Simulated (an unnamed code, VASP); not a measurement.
**Cross-check of GeSe2 between VASP and the unnamed code**

One calculation is typed for both programs; each brings its own data sets. How far apart do they land? The cell is taken from a series of runs on this material, whose earlier steps may have relaxed, scaled, displaced or heated it; both programs get it as it stands.

Method: plane waves, with VASP 6.6.1 beside it; PBE, in the unnamed code.

### 1. Set-up

The cell holds 3 atoms: 1 Ge and 2 Se. Its edges and angles: a = 3.463 Å, b = 3.463 Å, c = 30.460 Å, α = 90.0°, β = 90.0°, γ = 120.0°. Vacuum lies along c.

### 2. VASP: zone-centre phonons, PBE

Second derivatives magnify differences that forces hide, and they need a tight electronic threshold.

Lines of VASP's logs that name or quote its potential files are left out.

Contents of INCAR:

```
SYSTEM = GeSe2
PREC = Accurate
ENCUT = 500
EDIFF = 1E-08
NELM = 120
ISMEAR = 1
SIGMA = 0.2
LREAL = .FALSE.
ALGO = Normal
GGA = PE
NBANDS = 19
LORBIT = 11
LWAVE = .FALSE.
LCHARG = .FALSE.
ISIF = 2
IBRION = 8
LASPH = .TRUE.
GGA_COMPAT = .FALSE.
NELMDL = -8
KPAR = 2
```

Contents of POSCAR:

```
GeSe2
1.0
    3.4634502412      0.0000000000      0.0000000000
   -1.7317251206      2.9994358937      0.0000000000
    0.0000000000      0.0000000000     30.4600000000
Ge Se
1 2
Direct
    0.3333333333      0.6666666667      0.3282994091
    0.6666666666      0.3333333334      0.3841964256
    0.6666666666      0.3333333334      0.2724023926
```

Contents of KPOINTS:

```
Automatic mesh
0
Gamma
15 15 1
0 0 0
```

The projector-augmented-wave data sets are Ge_d and Se (PBE family, release 64).

On the command line:

```bash
> mpirun -np 2 vasp_std
```

Numbers of over 12 decimals in the logs are rounded to 6 here.

The log of the run:

```text
[banner, memory and clock lines left out]
running    2 mpi-ranks, on    1 nodes
 distrk:  each k-point on    1 cores,    2 groups
 distr:  one band on    1 cores,    1 groups

 POSCAR found type information on POSCAR GeSe
 POSCAR found :  2 types and       3 ions
 LDA part: xc-table for (Slater+PW92), standard interpolation
 POSCAR, INCAR and KPOINTS ok, starting setup
 FFT: planning ... GRIDC
 FFT: planning ... GRID_SOFT
 FFT: planning ... GRID
 WAVECAR not read
 entering main loop
       N       E                     dE             d eps       ncg     rms          rms(c)
DAV:   1     0.183825187673E+03    0.18383E+03   -0.10815E+04  1122   0.120E+03
DAV:   2     0.135655261972E+02   -0.17026E+03   -0.16547E+03  1379   0.234E+02
DAV:   3    -0.103158177162E+02   -0.23881E+02   -0.23733E+02  1397   0.106E+02
DAV:   4    -0.111075494193E+02   -0.79173E+00   -0.78665E+00  1410   0.246E+01
DAV:   5    -0.111409128343E+02   -0.33363E-01   -0.33356E-01  1546   0.465E+00
DAV:   6    -0.111412285832E+02   -0.31575E-03   -0.31574E-03  1469   0.408E-01
DAV:   7    -0.111412495577E+02   -0.20975E-04   -0.20974E-04  1592   0.988E-02
DAV:   8    -0.111412499030E+02   -0.34530E-06   -0.34496E-06  1486   0.107E-02    0.446E+00
DAV:   9    -0.110236676657E+02    0.11758E+00   -0.23440E-01  1515   0.525E+00    0.275E+00
DAV:  10    -0.110027418801E+02    0.20926E-01   -0.12105E-01  1163   0.184E+00    0.273E-01
DAV:  11    -0.110023238511E+02    0.41803E-03   -0.10687E-02  1146   0.863E-01    0.184E-01
DAV:  12    -0.110021906771E+02    0.13317E-03   -0.68484E-04  1317   0.173E-01    0.800E-02
DAV:  13    -0.110021720904E+02    0.18587E-04   -0.26466E-04  1337   0.976E-02    0.268E-02
DAV:  14    -0.110021826725E+02   -0.10582E-04   -0.59254E-05  1231   0.472E-02    0.144E-02
[...]
DAV:  20    -0.110024176124E+02   -0.78810E-05   -0.16272E-07  1124   0.142E-03    0.861E-04
DAV:  21    -0.110024200081E+02   -0.23957E-05   -0.30947E-08  1160   0.685E-04    0.220E-04
DAV:  22    -0.110024214772E+02   -0.14691E-05   -0.34692E-08  1078   0.537E-04    0.194E-04
DAV:  23    -0.110024221480E+02   -0.67074E-06   -0.42006E-09  1056   0.305E-04    0.128E-04
DAV:  24    -0.110024228914E+02   -0.74344E-06   -0.10785E-08   897   0.279E-04    0.734E-05
DAV:  25    -0.110024229503E+02   -0.58924E-07    0.13820E-09  1132   0.110E-04    0.431E-05
DAV:  26    -0.110024230306E+02   -0.80296E-07    0.12244E-09  1018   0.894E-05    0.103E-05
DAV:  27    -0.110024230363E+02   -0.56361E-08    0.16486E-09   896   0.438E-05
   1 F= -.11002423E+02 E0= -.11003063E+02  d E =0.191889E-02
 Linear response reoptimize wavefunctions to high precision
DAV:   1    -0.110024230442E+02   -0.78853E-08    0.16252E-09   974   0.349E-05
DAV:   2    -0.110024230441E+02    0.30923E-10    0.16660E-09   804   0.188E-05
DAV:   3    -0.110024230441E+02   -0.36380E-11    0.16655E-09   690   0.137E-05
 Linear response DOF=           4
 Linear response progress:
  Degree of freedom:   1/  4
       N       E                     dE             d eps       ncg     rms          rms(c)
RMM:   1    -0.182926581042E+00   -0.18293E+00    0.67885E+00  4864   0.545E+01
RMM:   2    -0.188804511893E+00   -0.58779E-02   -0.97194E-03  7958   0.730E-01    0.510E-02
RMM:   3    -0.188758805578E+00    0.45706E-04   -0.57351E-04  8368   0.212E-01    0.313E-02
RMM:   4    -0.188518016233E+00    0.24079E-03   -0.69621E-05  8550   0.883E-02    0.309E-03
RMM:   5    -0.188520083631E+00   -0.20674E-05   -0.94030E-06  9149   0.334E-02    0.159E-03
RMM:   6    -0.188528762085E+00   -0.86785E-05   -0.16119E-06  9300   0.129E-02    0.468E-04
RMM:   7    -0.188531667285E+00   -0.29052E-05    0.69069E-08  9380   0.485E-03    0.202E-04
RMM:   8    -0.188531570251E+00    0.97034E-07   -0.18390E-08  9245   0.217E-03    0.304E-05
RMM:   9    -0.188531814895E+00   -0.24464E-06   -0.35357E-08  9583   0.895E-04    0.220E-05
RMM:  10    -0.188531920215E+00   -0.10532E-06    0.66770E-09  9386   0.426E-04    0.386E-06
RMM:  11    -0.188531963495E+00   -0.43279E-07   -0.40244E-08  9759   0.204E-04    0.481E-06
RMM:  12    -0.188532021223E+00   -0.57728E-07   -0.24279E-08  9678   0.105E-04    0.145E-06
RMM:  13    -0.188532001277E+00    0.19946E-07   -0.20745E-08  9147   0.570E-05    0.237E-06
RMM:  14    -0.188532023362E+00   -0.22085E-07   -0.19061E-08  9017   0.327E-05    0.737E-07
RMM:  15    -0.188532024686E+00   -0.13246E-08   -0.13261E-08  6903   0.198E-05    0.932E-07
 first order change of Fermi-energy  -0.20005E-04
 force on displaced ion       1 direction 1 :  -3.578   0.000   0.000
 Linear response progress:
  Degree of freedom:   2/  4
       N       E                     dE             d eps       ncg     rms          rms(c)
RMM:   1    -0.211916273297E+00   -0.21192E+00    0.62351E+00  1183   0.541E+01
RMM:   2    -0.217747097128E+00   -0.58308E-02   -0.11433E-02  1847   0.758E-01    0.112E-01
RMM:   3    -0.217534700461E+00    0.21240E-03   -0.70871E-04  1979   0.232E-01    0.688E-02
RMM:   4    -0.217357389106E+00    0.17731E-03   -0.23229E-04  2023   0.115E-01    0.354E-02
RMM:   5    -0.217249683434E+00    0.10771E-03   -0.50464E-05  2062   0.535E-02    0.886E-03
RMM:   6    -0.217265842580E+00   -0.16159E-04   -0.10122E-05  2197   0.202E-02    0.353E-03
RMM:   7    -0.217292635519E+00   -0.26793E-04    0.17435E-06  2140   0.826E-03    0.911E-04
RMM:   8    -0.217296297569E+00   -0.36621E-05    0.41266E-07  2170   0.387E-03    0.535E-04
RMM:   9    -0.217296005708E+00    0.29186E-06    0.99844E-08  2167   0.194E-03    0.154E-04
RMM:  10    -0.217297232749E+00   -0.12270E-05   -0.27173E-07  2207   0.116E-03    0.106E-04
RMM:  11    -0.217297132233E+00    0.10052E-06   -0.39561E-08  2114   0.700E-04    0.700E-05
RMM:  12    -0.217297172701E+00   -0.40468E-07   -0.81329E-08  2223   0.458E-04    0.353E-05
RMM:  13    -0.217297002869E+00    0.16983E-06   -0.59241E-08  2204   0.298E-04    0.220E-05
RMM:  14    -0.217297133234E+00   -0.13037E-06   -0.20203E-07  2277   0.224E-04    0.908E-06
RMM:  15    -0.217297184417E+00   -0.51183E-07   -0.19217E-07  2279   0.137E-04    0.475E-06
RMM:  16    -0.217297226625E+00   -0.42207E-07   -0.13017E-07  2231   0.943E-05    0.215E-06
RMM:  17    -0.217297231382E+00   -0.47575E-08   -0.78219E-08  2268   0.598E-05    0.214E-06
 first order change of Fermi-energy   0.34459E-03
 force on displaced ion       1 direction 3 :   0.000  -0.000  -4.999
 Linear response progress:
  Degree of freedom:   3/  4
       N       E                     dE             d eps       ncg     rms          rms(c)
RMM:   1    -0.733581535155E-01   -0.73358E-01    0.43180E-02  9563   0.128E+00
RMM:   2    -0.730749918797E-01    0.28316E-03   -0.38990E-03  7492   0.330E-01    0.789E-02
RMM:   3    -0.733029173666E-01   -0.22793E-03   -0.16802E-04  7828   0.726E-02    0.426E-02
RMM:   4    -0.735920624861E-01   -0.28915E-03   -0.37898E-05  8555   0.392E-02    0.577E-03
RMM:   5    -0.736004301351E-01   -0.83676E-05   -0.20035E-06  8848   0.843E-03    0.212E-03
RMM:   6    -0.735953435275E-01    0.50866E-05   -0.41489E-07  8808   0.249E-03    0.780E-04
RMM:   7    -0.735990213561E-01   -0.36778E-05   -0.14211E-07  8977   0.900E-04    0.304E-04
RMM:   8    -0.735998934861E-01   -0.87213E-06   -0.78001E-08  8885   0.317E-04    0.111E-04
RMM:   9    -0.736004951268E-01   -0.60164E-06    0.11865E-09  8906   0.138E-04    0.370E-05
RMM:  10    -0.736004161741E-01    0.78953E-07   -0.32032E-08  8982   0.705E-05    0.730E-06
RMM:  11    -0.736004567796E-01   -0.40606E-07   -0.70877E-09  9418   0.189E-05    0.428E-06
RMM:  12    -0.736004903485E-01   -0.33569E-07   -0.59162E-09  8867   0.850E-06    0.987E-07
RMM:  13    -0.736004944849E-01   -0.41364E-08    0.30734E-09  7245   0.208E-06    0.331E-07
 first order change of Fermi-energy  -0.34111E-05
 force on displaced ion       2 direction 1 :  -0.150   0.002  -0.000
 Linear response progress:
  Degree of freedom:   4/  4
       N       E                     dE             d eps       ncg     rms          rms(c)
RMM:   1    -0.124528665317E+00   -0.12453E+00    0.59462E-02  2118   0.153E+00
RMM:   2    -0.122599469852E+00    0.19292E-02   -0.59492E-03  1913   0.370E-01    0.917E-02
RMM:   3    -0.122660091475E+00   -0.60622E-04   -0.13798E-04  1984   0.694E-02    0.542E-02
RMM:   4    -0.122733955766E+00   -0.73864E-04   -0.99218E-05  2038   0.391E-02    0.381E-02
RMM:   5    -0.122729156536E+00    0.47992E-05   -0.21969E-05  2036   0.215E-02    0.770E-03
RMM:   6    -0.122739612041E+00   -0.10456E-04   -0.69979E-07  1989   0.641E-03    0.258E-03
RMM:   7    -0.122736879985E+00    0.27321E-05   -0.29363E-07  2097   0.269E-03    0.513E-04
RMM:   8    -0.122738049997E+00   -0.11700E-05   -0.78746E-08  1964   0.117E-03    0.281E-04
RMM:   9    -0.122740115396E+00   -0.20654E-05   -0.79523E-08  2096   0.757E-04    0.138E-04
RMM:  10    -0.122740907962E+00   -0.79257E-06   -0.50834E-08  2006   0.574E-04    0.811E-05
RMM:  11    -0.122741556734E+00   -0.64877E-06   -0.22329E-08  2101   0.360E-04    0.579E-05
RMM:  12    -0.122742037532E+00   -0.48080E-06    0.24158E-08  2043   0.230E-04    0.221E-05
RMM:  13    -0.122742092584E+00   -0.55052E-07    0.71923E-08  2158   0.133E-04    0.143E-05
RMM:  14    -0.122742076070E+00    0.16513E-07   -0.23617E-08  2211   0.857E-05    0.654E-06
RMM:  15    -0.122742101316E+00   -0.25245E-07   -0.45696E-08  2193   0.428E-05    0.316E-06
RMM:  16    -0.122742126848E+00   -0.25533E-07    0.17848E-08  2189   0.283E-05    0.252E-06
RMM:  17    -0.122742132777E+00   -0.59286E-08   -0.12078E-08  2115   0.229E-05    0.126E-06
 first order change of Fermi-energy  -0.64563E+00
 force on displaced ion       2 direction 3 :   0.000   0.000  -5.512
 Linear response finished
```

Hardware: 2 MPI ranks of Intel Xeon Platinum 8488C (Sapphire Rapids), shared host.

Parts of OUTCAR (step 2):

```text
ion  position               nearest neighbor table
   1  0.333  0.667  0.328-   3 2.63   2 2.63   3 2.63   2 2.63   3 2.63   2 2.63
   2  0.667  0.333  0.384-   1 2.63   1 2.63   1 2.63
   3  0.667  0.333  0.272-   1 2.63   1 2.63   1 2.63

  LATTYP: Found a hexagonal cell.
 ALAT       =     3.4634502412
 C/A-ratio  =     8.7946983149

 Subroutine GETGRP returns: Found 12 space group operations
 (whereof  6 operations were pure point group operations)

The static configuration has the point symmetry C_3v.
 The point group associated with its full space group is D_3h.

 Found     27 irreducible k-points:

   k-points           NKPTS =     27   k-points in BZ     NKDIM =     27   number of bands    NBANDS=     19

   dimension x,y,z NGX =    28 NGY =   28 NGZ =  224
   dimension x,y,z NGXF=    56 NGYF=   56 NGZF=  448

   ENCUT  =  500.0 eV  36.75 Ry    6.06 a.u.   6.31  6.31 55.54*2*pi/ulx,y,z

   NELECT =      26.0000    total number of electrons

 k-points in reciprocal lattice and weights: Automatic mesh
   0.00000000  0.00000000  0.00000000       0.004
   0.06666667  0.00000000  0.00000000       0.027
   0.13333333  0.00000000  0.00000000       0.027
   0.20000000  0.00000000  0.00000000       0.027
   0.26666667  0.00000000  0.00000000       0.027
   0.33333333  0.00000000  0.00000000       0.027
   0.40000000  0.00000000  0.00000000       0.027
   0.46666667  0.00000000  0.00000000       0.027
   0.06666667  0.06666667  0.00000000       0.027
[...]
0.33333333  0.26666667  0.00000000       0.053
   0.33333333  0.33333333  0.00000000       0.009

 average (electrostatic) potential at core
       1 -82.9713       2 -61.6172       3 -61.6172

  Total        1.1692273      1.1692273      0.0402871     -0.0000000      0.0000000     -0.0000000
  in kB        5.9201277      5.9201277      0.2039849     -0.0000000      0.0000000     -0.0000000
  external PRESSURE =       4.0147468 kB  Pullay stress =       0.0000000 kB

  energy-cutoff  :      500.00
  volume of cell :      316.43
      direct lattice vectors                 reciprocal lattice vectors
     3.463450241  0.000000000  0.000000000     0.288729426  0.166698012  0.000000000
    -1.731725121  2.999435894  0.000000000     0.000000000  0.333396024  0.000000000
     0.000000000  0.000000000 30.460000000     0.000000000  0.000000000  0.032829941

 POSITION                                       TOTAL-FORCE (eV/Angst)
 -----------------------------------------------------------------------------------
     -0.00000      1.99962     10.00000         0.000000     -0.000000     -0.000000
      1.73173      0.99981     11.70262        -0.000000      0.000000      0.016707
      1.73173      0.99981      8.29738        -0.000000      0.000000     -0.016707
 -----------------------------------------------------------------------------------
    total drift:                                0.000002     -0.000001     -0.000135

 Eigenvectors and eigenvalues of the dynamical matrix
 ----------------------------------------------------

   1 f  =    5.139127 THz    32.290085 2PiTHz  171.422812 cm-1    21.253710 meV
             X         Y         Z           dx          dy          dz
     -0.000000  1.999624 10.000000    -0.000000    0.000000    0.000000
      1.731725  0.999812 11.702623     0.000000   -0.000000   -0.707107
      1.731725  0.999812  8.297377     0.000000   -0.000000    0.707107

   2 f  =    4.953987 THz    31.126817 2PiTHz  165.247213 cm-1    20.488034 meV
             X         Y         Z           dx          dy          dz
     -0.000000  1.999624 10.000000    -0.000000    0.000000    0.828058
      1.731725  0.999812 11.702623     0.000000   -0.000000   -0.396434
      1.731725  0.999812  8.297377     0.000000   -0.000000   -0.396434

   3 f  =    4.185084 THz    26.295657 2PiTHz  139.599368 cm-1    17.308108 meV
             X         Y         Z           dx          dy          dz
     -0.000000  1.999624 10.000000     0.000005    0.829241    0.000000
      1.731725  0.999812 11.702623    -0.000002   -0.395196    0.000000
      1.731725  0.999812  8.297377    -0.000002   -0.395196    0.000000

   4 f  =    4.185084 THz    26.295657 2PiTHz  139.599368 cm-1    17.308108 meV
             X         Y         Z           dx          dy          dz
     -0.000000  1.999624 10.000000     0.829241   -0.000005   -0.000000
      1.731725  0.999812 11.702623    -0.395196    0.000002   -0.000000
      1.731725  0.999812  8.297377    -0.395196    0.000002   -0.000000

   5 f/i=    0.003470 THz     0.021800 2PiTHz    0.115731 cm-1     0.014349 meV
             X         Y         Z           dx          dy          dz
     -0.000000  1.999624 10.000000     0.000000    0.000000    0.560642
      1.731725  0.999812 11.702623     0.000000    0.000000    0.585526
      1.731725  0.999812  8.297377     0.000000    0.000000    0.585526

   6 f/i=    0.011775 THz     0.073981 2PiTHz    0.392756 cm-1     0.048695 meV
             X         Y         Z           dx          dy          dz
     -0.000000  1.999624 10.000000     0.473329    0.297185   -0.000000
      1.731725  0.999812 11.702623     0.496594    0.311793   -0.000000
      1.731725  0.999812  8.297377     0.496594    0.311793   -0.000000

   7 f/i=    0.011775 THz     0.073981 2PiTHz    0.392756 cm-1     0.048695 meV
             X         Y         Z           dx          dy          dz
     -0.000000  1.999624 10.000000     0.297185   -0.473329    0.000000
      1.731725  0.999812 11.702623     0.311793   -0.496594    0.000000
      1.731725  0.999812  8.297377     0.311793   -0.496594    0.000000

   8 f/i=    2.131966 THz    13.395536 2PiTHz   71.114723 cm-1     8.817098 meV
             X         Y         Z           dx          dy          dz
     -0.000000  1.999624 10.000000     0.000000   -0.000000   -0.000000
      1.731725  0.999812 11.702623    -0.707107    0.000012    0.000000
      1.731725  0.999812  8.297377     0.707107   -0.000012   -0.000000

   9 f/i=    2.131966 THz    13.395536 2PiTHz   71.114723 cm-1     8.817098 meV
             X         Y         Z           dx          dy          dz
     -0.000000  1.999624 10.000000     0.000000   -0.000000   -0.000000
      1.731725  0.999812 11.702623     0.000012    0.707107   -0.000000
      1.731725  0.999812  8.297377    -0.000012   -0.707107    0.000000

 ELASTIC MODULI CONTR FROM IONIC RELAXATION (kBar)
 Direction    XX          YY          ZZ          XY          YZ          ZX
 --------------------------------------------------------------------------------
 XX         -24.8558    -21.9274    -76.4580      0.0000     -0.0000      0.0000
 YY         -21.9274    -24.8558    -76.4580      0.0000     -0.0000      0.0000
 ZZ         -76.4580    -76.4580   -249.9110      0.0000     -0.0000      0.0000
 XY           0.0000      0.0000      0.0000     -1.4642      0.0000      0.0000
 YZ          -0.0000     -0.0000     -0.0000      0.0000      0.0000     -0.0000
 ZX           0.0000      0.0000      0.0000      0.0000     -0.0000     -0.0000
 --------------------------------------------------------------------------------
```

(Continued in part 2 of 2.)

[Lines on the potential files, build, host, timing and source positions are cut from VASP's logs without a mark.]

[Logs are printed without paths, hosts, clocks, repeated set-up lines and the standing remarks that a program may print on its own settings, such as how far it seeks lower states.]

[Hosts, paths, dates, database ids (printed as entryN), source tags and the programs' standing remarks are cut or masked in the printed files.]

[VASP runs that did not converge can be left out without a line of their own.]
